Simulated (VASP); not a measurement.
Given:

```
IrO2
1.0
    4.50531     0.00000     0.00000
    0.00000     4.50531     0.00000
    0.00000     0.00000     3.17671
Ir O
2 4
Direct
  0.50114   0.49738   0.49348
  0.00900   0.00829   0.99690
  0.68932   0.69319   0.00924
  0.30306   0.30873   0.99401
  0.80958   0.18702   0.50635
  0.18790   0.80539   0.50002
```

Level of theory: PBE GGA, VASP's PBE PAW potentials (set 64) (plane waves; VASP). Settings: 400 eV cut-off, 7×7×10 Γ-centred mesh, Gaussian smearing of 0.27 eV, potentials Ir O.

**Question.** What does the run give for the energy per atom (σ→0)?

**Answer.** 
```json
{
 "energy per atom (σ→0)": "-7.031 eV/atom"
}
```

The structure comes from a computed database's IrO2 entry; how it stands against other phases isn't given here. The cell was not relaxed at this level, atoms are displaced from their ideal sites.
